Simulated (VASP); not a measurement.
These are revPBE GGA with D3 dispersion (zero damping), VASP's PBE PAW potentials (set 64) (plane waves; VASP 6.6.1) values and carry that method's errors.

VASP ran on this input.

### POSCAR
```
MoP
1
    3.3098060000     0.0000000000     0.0000000000
   -1.6549030000     2.8663760000     0.0000000000
    0.0000000000     0.0000000000     3.2561090000
Mo P
1 1
Direct
  0.0000000000   0.0000000000   0.0000000000
  0.3333330000   0.6666670000   0.5000000000
```

INCAR:
```
ALGO=Normal
EDIFF=1E-6
ENCUT=300
GGA=RE
ISIF=2
ISMEAR=1
IVDW=11
LASPH=.TRUE.
LCHARG=.FALSE.
LMAXMIX=4
LREAL=.FALSE.
LWAVE=.FALSE.
NELM=100
PREC=Accurate
SIGMA=0.1
SYSTEM=MoP
```

KPOINTS:
```
Automatic mesh
0
Gamma
11 11 10
0 0 0
```

POTCAR, in this order: Mo_sv P (PBE.64 set). Program: vasp_std.

Output

### OUTCAR
```
 ion  position               nearest neighbor table
   1  0.000  0.000  0.000-   2 2.51   2 2.51   2 2.51   2 2.51   2 2.51   2 2.51
   2  0.333  0.667  0.500-   1 2.51   1 2.51   1 2.51   1 2.51   1 2.51   1 2.51
  LATTYP: Found a hexagonal cell.
 ALAT       =     3.3098060000
 C/A-ratio  =     0.9837763905
 Subroutine PRICEL returns:
 Original cell was already a primitive cell.
 Subroutine GETGRP returns: Found 12 space group operations
The static configuration has the point symmetry D_3h.
The dynamic configuration has the point symmetry D_3h.
 Subroutine INISYM returns: Found 12 space group operations
 Subroutine IBZKPT returns following result:
 Found     96 irreducible k-points:

 Following reciprocal coordinates:
            Coordinates               Weight
  0.000000  0.000000  0.000000      1.000000
  0.090909 -0.000000  0.000000      6.000000
  0.181818 -0.000000  0.000000      6.000000
  0.272727 -0.000000  0.000000      6.000000
  0.363636  0.000000  0.000000      6.000000
  0.454545 -0.000000  0.000000      6.000000
  0.090909  0.090909  0.000000      6.000000
  0.181818  0.090909  0.000000     12.000000
  0.272727  0.090909  0.000000     12.000000
  0.363636  0.090909  0.000000     12.000000
  0.454545  0.090909  0.000000      6.000000
  0.181818  0.181818  0.000000      6.000000
  0.272727  0.181818  0.000000     12.000000
  0.363636  0.181818  0.000000     12.000000
  0.272727  0.272727  0.000000      6.000000
  0.363636  0.272727  0.000000      6.000000
  0.000000  0.000000  0.100000      2.000000
  0.090909 -0.000000  0.100000     12.000000
  0.181818 -0.000000  0.100000     12.000000
  0.272727 -0.000000  0.100000     12.000000
  0.363636  0.000000  0.100000     12.000000
  0.454545 -0.000000  0.100000     12.000000
  0.090909  0.090909  0.100000     12.000000
  0.181818  0.090909  0.100000     24.000000
  0.272727  0.090909  0.100000     24.000000
  0.363636  0.090909  0.100000     24.000000
  0.454545  0.090909  0.100000     12.000000
  0.181818  0.181818  0.100000     12.000000
  0.272727  0.181818  0.100000     24.000000
  0.363636  0.181818  0.100000     24.000000
  0.272727  0.272727  0.100000     12.000000
  0.363636  0.272727  0.100000     12.000000
  0.000000  0.000000  0.200000      2.000000
  0.090909 -0.000000  0.200000     12.000000
  0.181818 -0.000000  0.200000     12.000000
  0.272727 -0.000000  0.200000     12.000000
  0.363636  0.000000  0.200000     12.000000
  0.454545 -0.000000  0.200000     12.000000
  0.090909  0.090909  0.200000     12.000000
  0.181818  0.090909  0.200000     24.000000
   k-points           NKPTS =     96   k-points in BZ     NKDIM =     96   number of bands    NBANDS=     13
   number of dos      NEDOS =    301   number of ions     NIONS =      2
   total plane-waves  NPLWV =   7200
   dimension x,y,z NGX =    20 NGY =   20 NGZ =   18
   dimension x,y,z NGXF=    40 NGYF=   40 NGZF=   36
   ions per type =               1   1
   PREC   = accura    normal or accurate (medium, high low for compatibility)
   ISTART =      0    job   : 0-new  1-cont  2-samecut
   ICHARG =      2    charge: 1-file 2-atom 10-const
   ISPIN  =      1    spin polarized calculation?
   LNONCOLLINEAR =      F non collinear calculations
   LSORBIT =      F    spin-orbit coupling
   INIWAV =      1    electr: 0-lowe 1-rand  2-diag
   ENCUT  =  300.0 eV  22.05 Ry    4.70 a.u.   4.67  4.67  4.60*2*pi/ulx,y,z
   NELM   =    100;   NELMIN=  2; NELMDL= -5     # of ELM steps
   EDIFF  = 0.1E-05   stopping-criterion for ELM
   LREAL  =      F    real-space projection
   NLSPLINE    = F    spline interpolate recip. space projectors
...
```

### OSZICAR
```
       N       E                     dE             d eps       ncg     rms          rms(c)
DAV:   1     0.716786731491E+02    0.71679E+02   -0.76502E+03  2647   0.917E+02
DAV:   2    -0.159864713534E+02   -0.87665E+02   -0.86076E+02  3056   0.270E+02
DAV:   3    -0.178580881794E+02   -0.18716E+01   -0.18220E+01  3095   0.356E+01
DAV:   4    -0.178719011001E+02   -0.13813E-01   -0.13809E-01  2816   0.300E+00
DAV:   5    -0.178720550487E+02   -0.15395E-03   -0.15394E-03  3066   0.275E-01    0.178E+01
DAV:   6    -0.168844748188E+02    0.98758E+00   -0.55470E+00  2851   0.202E+01    0.446E+00
DAV:   7    -0.168294488626E+02    0.55026E-01   -0.35587E-01  2611   0.504E+00    0.340E+00
DAV:   8    -0.168191611566E+02    0.10288E-01   -0.41690E-02  2806   0.184E+00    0.321E-01
DAV:   9    -0.168191434910E+02    0.17666E-04   -0.84914E-04  2921   0.328E-01    0.200E-01
DAV:  10    -0.168192187712E+02   -0.75280E-04   -0.31059E-04  2726   0.192E-01    0.320E-02
DAV:  11    -0.168192145707E+02    0.42006E-05   -0.54281E-05  2706   0.752E-02    0.175E-02
DAV:  12    -0.168192134652E+02    0.11054E-05   -0.58245E-06  2671   0.202E-02    0.218E-03
DAV:  13    -0.168192133702E+02    0.95001E-07   -0.20089E-07  1278   0.366E-03
   1 F= -.18076975E+02 E0= -.18076879E+02  d E =-.287227E-03
```

File OUTCAR:
```
------------------------ aborting loop because EDIFF is reached ----------------------------------------
 Edisp (eV)   -1.25776
  FORCE on cell =-STRESS in cart. coord.  units (eV):
  Direction    XX          YY          ZZ          XY          YZ          ZX
  --------------------------------------------------------------------------------------
  Total      -3.18099    -3.18098    -4.02870     0.00000    -0.00000    -0.00000
  in kB    -164.98239  -164.98238  -208.94902     0.00000    -0.00000    -0.00000
  external pressure =     -179.64 kB  Pullay stress =        0.00 kB
  volume of cell :       30.89
      direct lattice vectors                 reciprocal lattice vectors
     3.309806000  0.000000000  0.000000000     0.302132512  0.174436292  0.000000000
    -1.654903000  2.866376000  0.000000000     0.000000000  0.348872583  0.000000000
     0.000000000  0.000000000  3.256109000     0.000000000  0.000000000  0.307115026
  FREE ENERGIE OF THE ION-ELECTRON SYSTEM (eV)
  ---------------------------------------------------
  free  energy   TOTEN  =       -18.0769749491 eV

  energy  without entropy=      -18.0766877225  energy(sigma->0) =      -18.07687921
```
(Selected blocks of OUTCAR.)

At this cut-off the stress carries a Pulay error, which pulls relaxed volumes low.

The structure comes from a computed database's MoP entry; how it stands against other phases isn't given here. The cell was not relaxed at this level. The run is one of a series of settings (GGA = RE, IVDW = 11 against the base run), some of them coarse on purpose. The electron count is odd and the run is not spin-polarised, which forces a metal.
